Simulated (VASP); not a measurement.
# TmN (Fm-3m) in VASP: further runs

Runs on TmN. Level: PBEsol+U. Tasks: single point.

All numbers are computed with VASP 6.6.1; they aren't measurements. Logs are shortened: lines on timing, memory, paths and dates and some standing lists are left out, and cuts for length are marked.

### 1 The cell of the first run

It takes space group Fm-3m (No. 225, cubic). The conventional cell has a = 4.809 Å, b = 4.809 Å, c = 4.809 Å, α = 90.00°, β = 90.00°, γ = 90.00°. Tm (site symmetry m-3m) has 6 N at 2.40 Å within 3.2 Å. Within 3.2 Å of N (site symmetry m-3m) lie 6 Tm at 2.40 Å.

### 2 Single point, PBEsol+U, collinear spin, ferromagnetic start

The input, INCAR:

```
PREC     = Accurate       # precision mode
ENCUT    = 600            # plane-wave cutoff, eV
EDIFF    = 1E-6           # SCF threshold, eV
ISMEAR   = 0              # smearing method
SIGMA    = 0.05           # smearing width, eV
LREAL    = False          # projectors in reciprocal space
LASPH    = True           # aspherical terms in the spheres
NELM     = 200            # most SCF steps
ALGO     = Normal         # electronic algorithm
ISIF     = 2              # what is computed and relaxed
LWAVE    = False          # write WAVECAR
LCHARG   = True           # write CHGCAR
ISPIN    = 2              # spin polarisation
MAGMOM   = 2.09 0.2       # initial moments
LORBIT   = 11             # projections on sites
NUPDOWN  = 2.2            # fixed moment
LMAXMIX  = 6              # l up to which the mixer works
LDAU     = True           # DFT+U
LDAUTYPE = 2            
LDAUL    = 3 -1           # shell
LDAUU    = 1 0            # U, eV
LDAUJ    = 0 0          
LDAUPRINT= 1            
GGA      = PS             # functional
LELF     = True           # ELF
LVHAR    = True         
NBANDS   = 25             # bands
GGA_COMPAT= False
```

The input, KPOINTS:

```
Automatic mesh
0
Gamma
  7 7 7
```

The input, POSCAR:

```
TmN
1.0
    0.0000000000      2.4044996600      2.4044996600
    2.4044996600      0.0000000000      2.4044996600
    2.4044996600      2.4044996600      0.0000000000
Tm N
1 1
Direct
    0.5000000000      0.5000000000      0.5000000000
    0.0000000000      0.0000000000      0.0000000000
```

Potentials or basis: VASP PAW PBE potentials, release 64 (Tm, N).

The run is started by

```sh
> cat potpaw_PBE.64/Tm/POTCAR potpaw_PBE.64/N/POTCAR > POTCAR
> mpirun -np 1 vasp_std > vasp.out
```

OUTCAR:

```text
PREC = Accurate
   ENCUT = 600
   EDIFF = 1E-6
   ISMEAR = 0
   LREAL = False
   LASPH = True
   NELM = 200
   ISIF = 2
   ISPIN = 2
   LORBIT = 11
   NUPDOWN = 2.2
   GGA = PS

 ion  position               nearest neighbor table
   1  0.500  0.500  0.500-   2 2.40   2 2.40   2 2.40   2 2.40   2 2.40   2 2.40
   2  0.000  0.000  0.000-   1 2.40   1 2.40   1 2.40   1 2.40   1 2.40   1 2.40

  LATTYP: Found a face centered cubic cell.
 ALAT       =     4.8089993200

  Lattice vectors:

 A1 = (   0.0000000000,   2.4044996600,   2.4044996600)
 A2 = (   2.4044996600,   0.0000000000,   2.4044996600)
 A3 = (   2.4044996600,   2.4044996600,   0.0000000000)

Analysis of symmetry for initial positions (statically):
=====================================================================
 Subroutine PRICEL returns:
 Original cell was already a primitive cell.

 Routine SETGRP: Setting up the symmetry group for a
 face centered cubic supercell.

 Subroutine GETGRP returns: Found 48 space group operations
 (whereof 48 operations were pure point group operations)
 out of a pool of 48 trial point group operations.

The static configuration has the point symmetry O_h .

Analysis of symmetry for dynamics (positions and initial velocities):
=====================================================================
 Subroutine PRICEL returns:
 Original cell was already a primitive cell.

 Routine SETGRP: Setting up the symmetry group for a
 face centered cubic supercell.

 Subroutine GETGRP returns: Found 48 space group operations
 (whereof 48 operations were pure point group operations)
 out of a pool of 48 trial point group operations.

The dynamic configuration has the point symmetry O_h .

Analysis of structural, dynamic, and magnetic symmetry:
=====================================================================
 Subroutine PRICEL returns:
 Original cell was already a primitive cell.

 Routine SETGRP: Setting up the symmetry group for a
 face centered cubic supercell.

[... 177 lines left out ...]
  o =  0.9970  v =  0.0000  0.0000 -0.0000 -0.0000  0.7906 -0.0001  0.6124  0.0000  0.0000  0.0000  0.0000  0.0000  0.0000  0.0000      0.0000  0.0000  0.0000  0.0000  0.0000  0.0000  0.0000  0.0000  0.0000  0.0000  0.0000  0.0000  0.0000  0.0000
  o =  1.0025  v =  0.0000 -0.0000 -0.0000 -1.0000  0.0056 -0.0000 -0.0072  0.0000  0.0000  0.0000  0.0000  0.0000  0.0000  0.0000      0.0000  0.0000  0.0000  0.0000  0.0000  0.0000  0.0000  0.0000  0.0000  0.0000  0.0000  0.0000  0.0000  0.0000
  o =  1.0025  v = -0.7906  0.0000 -0.6124  0.0000  0.0000  0.0000 -0.0000  0.0000  0.0000  0.0000  0.0000  0.0000  0.0000  0.0000      0.0000  0.0000  0.0000  0.0000  0.0000  0.0000  0.0000  0.0000  0.0000  0.0000  0.0000  0.0000  0.0000  0.0000
  o =  1.0025  v =  0.0000  0.0000  0.0000  0.0091  0.6123  0.0000 -0.7905  0.0000  0.0000  0.0000  0.0000  0.0000  0.0000  0.0000      0.0000  0.0000  0.0000  0.0000  0.0000  0.0000  0.0000  0.0000  0.0000  0.0000  0.0000  0.0000  0.0000  0.0000

 number of electron      27.9999998 magnetization       2.2000009

 Free energy of the ion-electron system (eV)
  ---------------------------------------------------
  ext. energy  EPLUGINS =         0.00000000
  ---------------------------------------------------
  free energy    TOTEN  =       -15.36958944 eV

  energy without entropy =      -15.36317376  energy(sigma->0) =      -15.36638160

 E-fermi :   2.6756     XC(G=0): -12.4100

 val. band max:        4.4549262422   @ k =  -0.4286   0.4286   0.0000
 cond. band min:       2.6814947935   @ k =  -0.4286   0.4286   0.0000
 fundamental gap:     -1.7734314487
 Fermi energy:         4.7775866274

 spin component 1

 k-point     1 :       0.0000    0.0000    0.0000
  band No.  band energies     occupation
      1     -46.9371      1.00000
      2     -19.5588      1.00000
      3     -19.5588      1.00000
      4     -19.5588      1.00000
      5     -10.5881      1.00000
      6      -0.3459      1.00000
[... 549 lines left out ...]
     24      20.1905      0.00000
     25      23.9914      0.00000
 Fermi energy:         2.6755953457

 spin component 2

 k-point     1 :       0.0000    0.0000    0.0000
  band No.  band energies     occupation
      1     -46.1415      1.00000
      2     -18.9750      1.00000
      3     -18.9750      1.00000
      4     -18.9750      1.00000
      5     -10.2282      1.00000
      6       1.6114      1.00000
[... 549 lines left out ...]
     24      20.5200      0.00000
     25      24.2899      0.00000

------------------------ aborting loop because EDIFF is reached ----------------------------------------

  FORCE on cell =-STRESS in cart. coord.  units (eV):
  Direction    XX          YY          ZZ          XY          YZ          ZX
  --------------------------------------------------------------------------------------
  -------------------------------------------------------------------------------------
  Total       -0.8846282     -0.8846282     -0.8846282      0.0000000      0.0000000     -0.0000000
  in kB      -50.9761687    -50.9761687    -50.9761687      0.0000000      0.0000000     -0.0000000
  external PRESSURE =     -50.9761687 kB  Pullay stress =       0.0000000 kB

 VOLUME and BASIS-vectors are now :
 -----------------------------------------------------------------------------
  energy-cutoff  :      600.00
  volume of cell :       27.80
      direct lattice vectors                 reciprocal lattice vectors
     0.000000000  2.404499660  2.404499660    -0.207943469  0.207943469  0.207943469
     2.404499660  0.000000000  2.404499660     0.207943469 -0.207943469  0.207943469
     2.404499660  2.404499660  0.000000000     0.207943469  0.207943469 -0.207943469

 POSITION                                       TOTAL-FORCE (eV/Angst)
 -----------------------------------------------------------------------------------
      2.40450      2.40450      2.40450         0.000000      0.000000      0.000000
      0.00000      0.00000      0.00000        -0.000000     -0.000000     -0.000000
 -----------------------------------------------------------------------------------
    total drift:                                0.000000      0.000000      0.000000

  FREE ENERGIE OF THE ION-ELECTRON SYSTEM (eV)
  ---------------------------------------------------
  free  energy   TOTEN  =       -15.3695894362 eV

  energy  without entropy=      -15.3631737586  energy(sigma->0) =      -15.36638160

 total charge

# of ion       s       p       d       f       tot
--------------------------------------------------
    1        2.142   6.071   0.664  12.195  21.073
    2        1.241   2.371   0.000   0.000   3.613
--------------------------------------------------
tot          3.383   8.443   0.664  12.195  24.685

 magnetization (x)

# of ion       s       p       d       f       tot
--------------------------------------------------
    1        0.002  -0.002   0.071   1.780   1.852
    2        0.005   0.182   0.000   0.000   0.187
--------------------------------------------------
tot          0.008   0.180   0.071   1.780   2.039
```

OSZICAR:

```text
N       E                     dE             d eps       ncg     rms          rms(c)
DAV:   1     0.172226371939E+03    0.17223E+03   -0.10039E+04  2901   0.755E+03
[... 24 lines left out ...]
DAV:  26    -0.153698528160E+02    0.74893E-03   -0.80533E-04  3500   0.186E+00    0.679E-01
DAV:  27    -0.153696252006E+02    0.22762E-03   -0.41048E-04  3539   0.113E+00    0.408E-01
DAV:  28    -0.153696022099E+02    0.22991E-04   -0.76967E-05  3904   0.327E-01    0.420E-01
DAV:  29    -0.153696062981E+02   -0.40881E-05   -0.12218E-05  3382   0.128E-01    0.169E-01
DAV:  30    -0.153695905307E+02    0.15767E-04   -0.31436E-05  2865   0.353E-01    0.138E-01
DAV:  31    -0.153695894988E+02    0.10319E-05   -0.67802E-06  2616   0.928E-02    0.328E-02
DAV:  32    -0.153695894362E+02    0.62671E-07   -0.50850E-07  1791   0.345E-02
   1 F= -.15369589E+02 E0= -.15366382E+02  d E =-.641568E-02  mag=     2.2000
```

stdout:

```text
POSCAR found type information on POSCAR TmN
 POSCAR found :  2 types and       2 ions
 scaLAPACK will be used
 -----------------------------------------------------------------------------
|                                                                             |
|                                                                             |
|     You enforced a specific xc type in the INCAR file but a different       |
|     I HOPE YOU KNOW WHAT YOU ARE DOING!                                     |
|                                                                             |
 -----------------------------------------------------------------------------

 LDA part: xc-table for (Slater+PW92), standard interpolation
 POSCAR, INCAR and KPOINTS ok, starting setup
 FFT: planning ... GRIDC
 FFT: planning ... GRID_SOFT
 FFT: planning ... GRID
 WAVECAR not read
 entering main loop
```

Wall time 1.8 min (1 thread of Intel Xeon 8481C, shared host); peak memory 0.21 GiB.

What came out:

| Property | Result |
| --- | --- |
| Free energy | -15.3696 eV |
| Pressure | -5.1 GPa |
| Net moment | 2.20 μB per cell |
| Site moments | Tm +1.85; N +0.19 μB |
| Valence electrons inside the program's atomic spheres | Tm 21.07; N 3.61 |

Eigenvalues of the final occupation matrices:
| site | spin | trace | eigenvalues |
| --- | --- | --- | --- |
| site 1 f | 1 | 6.99 | 1.00 1.00 1.00 1.00 1.00 1.00 1.00 |
| site 1 f | 2 | 5.21 | 0.01 0.75 0.75 0.75 0.98 0.98 0.98 |

Caveat: the magnetic or orbital state may not be the lowest; the cell stands under tension; the PAW data sets were made with another functional, which shifts forces and pressure a little; spin-orbit coupling is left out, which moves the levels of the heavy elements; the total moment is fixed, so each spin has its own Fermi level and the state may be an excited one.

### 3 Single point, PBEsol+U, collinear spin

The input, INCAR:

```
ALGO = Normal
EDIFF = 1E-6
ENCUT = 600
GGA = PS
GGA_COMPAT = False
ISIF = 2
ISMEAR = 0
ISPIN = 2
LASPH = True
LCHARG = False
LDAU = True
LDAUJ = 0 0
LDAUL = 3 -1
LDAUPRINT = 1
LDAUTYPE = 2
LDAUU = 1 0
LMAXMIX = 6
LORBIT = 11
LREAL = False
LWAVE = False
MAGMOM = 1.78 -0.14
NBANDS = 25
NELM = 200
NUPDOWN = 1.5
PREC = Accurate
SIGMA = 0.05
```

The input, KPOINTS:

```
k-points
0
Gamma
  7 7 7
```

POSCAR is that of step 2.

Potentials or basis: VASP PAW PBE potentials, release 64 (Tm, N).

The run is started by

```sh
> cat potpaw_PBE.64/Tm/POTCAR potpaw_PBE.64/N/POTCAR > POTCAR
> mpirun -np 1 vasp_std > vasp.out
```

It took 94 s on 1 thread of Intel Xeon 8481C, shared host; peak memory 0.2 GiB.

The run converged. Its results:

```yaml
Free_energy: -15.4944 eV
Pressure: -4.0 GPa
Net_moment: 1.50 μB per cell
Site_moments: Tm +1.51; N -0.02 μB
Valence_electrons_inside_the_program's_atomic_spheres: Tm 21.12; N 3.61
```

Eigenvalues of the final occupation matrices:
```csv
site,spin,trace,eigenvalues
site 1 f,1,6.90,0.98 0.98 0.98 0.99 0.99 0.99 0.99
site 1 f,2,5.38,0.01 0.81 0.81 0.81 0.98 0.98 0.98
```

Caveat: the magnetic or orbital state may not be the lowest; the cell stands under tension; the PAW data sets were made with another functional, which shifts forces and pressure a little; spin-orbit coupling is left out, which moves the levels of the heavy elements; the total moment is fixed, so each spin has its own Fermi level and the state may be an excited one.

### 4 Single point, PBEsol+U, collinear spin, ferromagnetic start

The input, INCAR:

```
SYSTEM = TmN
  PREC = Accurate
  ENCUT = 600
  EDIFF = 1E-6
  ISMEAR = 0
  SIGMA = 0.05
  LREAL = .FALSE.
  LASPH = .TRUE.
  NELM = 200
  ALGO = Normal
  ISIF = 2
  LWAVE = .FALSE.
  LCHARG = .FALSE.
  ISPIN = 2
  MAGMOM = 1.73 0.15
  LORBIT = 11
  LMAXMIX = 6
  LDAU = .TRUE.
  LDAUTYPE = 2
  LDAUL = 3 -1
  LDAUU = 1 0
  LDAUJ = 0 0
  LDAUPRINT = 1
  GGA = PS
  NBANDS = 25
  GGA_COMPAT = .FALSE.
```

The input, KPOINTS:

```
regular mesh
0
G
  7 7 7
  0 0 0
```

POSCAR is that of step 3.

The run is started by

```sh
> cat potpaw_PBE.64/Tm/POTCAR potpaw_PBE.64/N/POTCAR > POTCAR
> mpirun -np 1 vasp_std > vasp.out
```

It took 79 s on 1 thread of Intel Xeon (Emerald Rapids), shared host; peak memory 0.21 GiB.

Results (log left out):

| Item | Value |
| --- | --- |
| Free energy | -15.5420 eV |
| Pressure | -4.2 GPa |
| Net moment | 1.90 μB per cell |
| Site moments | Tm +1.72; N +0.12 μB |
| Valence electrons inside the program's atomic spheres | Tm 21.09; N 3.62 |

Levels at points of the mesh, in eV from the Fermi level:
Spin up:
| k point | band 12 | band 13 | band 14 | band 15 | band 16 | band 17 | band 18 | band 19 |
| --- | --- | --- | --- | --- | --- | --- | --- | --- |
| (0.00, 0.00, 0.00) | -1.68 | 0.52 | 0.52 | 0.52 | 3.82 | 3.82 | 3.82 | 3.93 |
Spin down:
| k point | band 10 | band 11 | band 12 | band 13 | band 14 | band 15 |
| --- | --- | --- | --- | --- | --- | --- |
| (0.00, 0.00, 0.00) | -0.75 | -0.75 | 0.52 | 1.27 | 1.27 | 1.27 |

Eigenvalues of the final occupation matrices:
```
    site  spin  trace                         eigenvalues
site 1 f     1   6.98  0.99 1.00 1.00 1.00 1.00 1.00 1.00
site 1 f     2   5.27  0.01 0.77 0.77 0.77 0.98 0.98 0.98
```

Caveat: the magnetic or orbital state may not be the lowest; the cell stands under tension; the PAW data sets were made with another functional, which shifts forces and pressure a little; spin-orbit coupling is left out, which moves the levels of the heavy elements.

### 5 Single point, PBEsol+U, collinear spin, ferromagnetic start

The input, INCAR:

```
SYSTEM = TmN
ALGO = Normal
EDIFF = 1E-6
ENCUT = 600
GGA = PS
GGA_COMPAT = .FALSE.
ISIF = 2
ISMEAR = 0
ISPIN = 2
LASPH = .TRUE.
LCHARG = .FALSE.
LDAU = .TRUE.
LDAUJ = 0 0
LDAUL = 3 -1
LDAUPRINT = 1
LDAUTYPE = 2
LDAUU = 1 0
LMAXMIX = 6
LORBIT = 11
LREAL = .FALSE.
LWAVE = .FALSE.
MAGMOM = 2 0
NBANDS = 25
NELM = 200
PREC = Accurate
SIGMA = 0.05
```

The input, KPOINTS:

```
k-points
0
G
  7 7 7
  0 0 0
```

POSCAR is that of step 4.

The run is started by

```sh
> cat potpaw_PBE.64/Tm/POTCAR potpaw_PBE.64/N/POTCAR > POTCAR
> mpirun -np 1 vasp_std > vasp.out
```

It took 74 s on 1 thread of Intel Xeon 8481C, shared host; peak memory 0.21 GiB.

The run converged. Its results:

```yaml
Free_energy: -15.5420 eV
Pressure: -4.3 GPa
Net_moment: 1.90 μB per cell
Site_moments: Tm +1.72; N +0.12 μB
Valence_electrons_inside_the_program's_atomic_spheres: Tm 21.09; N 3.62
```

Levels at points of the mesh, in eV from the Fermi level:
Spin up:
```tsv
k point	band 12	band 13	band 14	band 15	band 16	band 17	band 18	band 19
(0.00, 0.00, 0.00)	-1.68	0.52	0.52	0.52	3.82	3.82	3.82	3.93
```
Spin down:
```
           k point  band 10  band 11  band 12  band 13  band 14  band 15
(0.00, 0.00, 0.00)    -0.75    -0.75     0.52     1.27     1.27     1.27
```

Eigenvalues of the final occupation matrices:
| site | spin | trace | eigenvalues |
| --- | --- | --- | --- |
| site 1 f | 1 | 6.98 | 0.99 1.00 1.00 1.00 1.00 1.00 1.00 |
| site 1 f | 2 | 5.27 | 0.01 0.77 0.77 0.77 0.98 0.98 0.98 |

Caveat: the magnetic or orbital state may not be the lowest; the cell stands under tension; the PAW data sets were made with another functional, which shifts forces and pressure a little; spin-orbit coupling is left out, which moves the levels of the heavy elements. The state reached can hang on the start; a lower one may exist.

(Continued in part 2 of 2.)
